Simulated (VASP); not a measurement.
Set up this calculation in VASP 6.6.1, as the native input.

* Task: single point
* Functional: PBE
* Potentials or basis: VASP PAW PBE potentials, release 64 (C)
* Cutoff: 520 eV
* k mesh: 2 × 2 × 1
* Occupations: fermi-dirac, width 0.02 eV
* Spin: no spin polarisation
* Dipole correction: no
* Further INCAR settings: LREAL = Auto; ALGO = Normal; EDIFF = 1e-06; NBANDS = 51

The structure of C lies in POSCAR:

```
C
1.0
    7.3980000000      0.0000000000      0.0000000000
   -3.6990000000      6.4068560000      0.0000000000
    0.0000000000      0.0000000000     12.0000000000
C
18
Direct
    0.9251989419     -0.1410051982     -0.0405916667
   -0.6750121173     -2.0900891170     -0.1003250000
    0.2354367232      0.2625468717      0.0923666667
    0.2127505381     -0.5474916246      0.1051833333
    0.0910759145      0.6516300663      0.0678750000
    0.2675902049      0.7467781389      0.0787833333
    0.0930836230     -0.0752006913      0.1109750000
   -0.6853950349     -2.4123688748      1.1887750000
    1.2151046951      2.3982277735      0.2816166667
   -0.5991343184      0.7772923256      0.4048916667
    0.5246524423      1.9062391913      0.0295750000
   -0.3744781912     -0.8548498671      0.3931000000
    1.6440060636      1.5272389453     -0.2575500000
    0.0129524142      0.1274728197      0.2451333333
    1.9976283651      2.8221018234     -0.9515333333
    1.7513122236      0.4384990079     -0.2677083333
    0.6906752495      0.7083037296      0.1035666667
    0.7673890965      0.8088522670      0.0986166667
```

These files were run (other wordings do the same):

INCAR

```
SYSTEM = C
  ALGO = Normal
  EDIFF = 1E-6
  ENCUT = 520
  GGA = PE
  ISIF = 2
  ISMEAR = -1
  LASPH = .True.
  LCHARG = .False.
  LREAL = Auto
  LWAVE = .False.
  NBANDS = 51
  NELM = 100
  PREC = Accurate
  SIGMA = 0.02
```

KPOINTS

```
k-points
0
Gamma
  2 2 1
  0 0 0
```

Potentials or basis: VASP PAW PBE potentials, release 64 (C).

The run is started by

```bash
$ cat potpaw_PBE.64/C/POTCAR > POTCAR
$ mpirun -np 1 vasp_std > vasp.out
```

Results of the run:

| Quantity | Value |
| --- | --- |
| Largest force | 294.016 eV/Å |

Caveat: the k points lie up to 0.52 Å⁻¹ apart; atoms lie so close that the PAW spheres overlap strongly, which falsifies energies and pressures; the atoms stand as in a frame of molecular dynamics.

Wall time 6.8 min on 1 thread of Intel(R) Xeon(R) Platinum 8259CL CPU @ 2.50GHz (Skylake/Cascade Lake) (shared host), peak memory 0.55 GiB.
